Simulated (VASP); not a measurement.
A 63-atom supercell of GaAs (zinc blende) holds Ga vacancy in charge state -2. It is relaxed twice, with the total moment held at 1 and at 3 μB. Computed with PBE GGA, VASP's PBE PAW potentials (set 64) (plane waves; VASP 6.6.1). Run with PREC = Normal, LREAL = Auto, ISYM = 0, NELECT = 255.0, EDIFF = 1E-5, 400 eV cut-off, 1×1×1 Γ-centred mesh, Gaussian smearing of 0.050 eV, potentials Ga As.

The cell is charged, with a uniform compensating background. The supercell is sampled at Γ alone, which is coarse: total energies, pressure and levels can be off, energies of defects by several tenths of an eV.

Task: Which spin state lies lower, and by how much?

Result: The state with 1 μB lies lower, by 0.05 eV. That is within the error of the method. The state with 3 μB isn't a high-spin state of the vacancy alone: one spin-up electron sits in the host's conduction band. PBE makes the gap of GaAs far too small, so this state comes out too low.

The cell is a supercell with a defect, built from GaAs (zinc blende).
